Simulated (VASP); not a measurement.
Input:

```
CELL_PARAMETERS angstrom
      0.00000     2.19927     2.19927
      2.19927     0.00000     2.19927
      2.19927     2.19927     0.00000
ATOMIC_POSITIONS crystal
  Ta 0.00000 0.00000 0.00000
  C  0.50000 0.50000 0.50000
```

Computed with PBEsol GGA, VASP's PBE PAW potentials (set 64) (plane waves; VASP). Run with 520 eV cut-off, 14×14×14 Γ-centred mesh, first-order Methfessel-Paxton smearing of 0.10 eV, potentials Ta_pv C.

### Question
Give the stress tensor in GPa (positive for a compressed cell).

### Answer

```
11.19   0.00   0.00
 0.00  11.19   0.00
 0.00   0.00  11.19
```
The pressure is its mean diagonal, 11.19 GPa.

The compound is TaC in the rock salt structure. This cell is one point of a volume scan, at 0.97 of the reference volume. The electron count is odd and the run is not spin-polarised, which forces a metal.
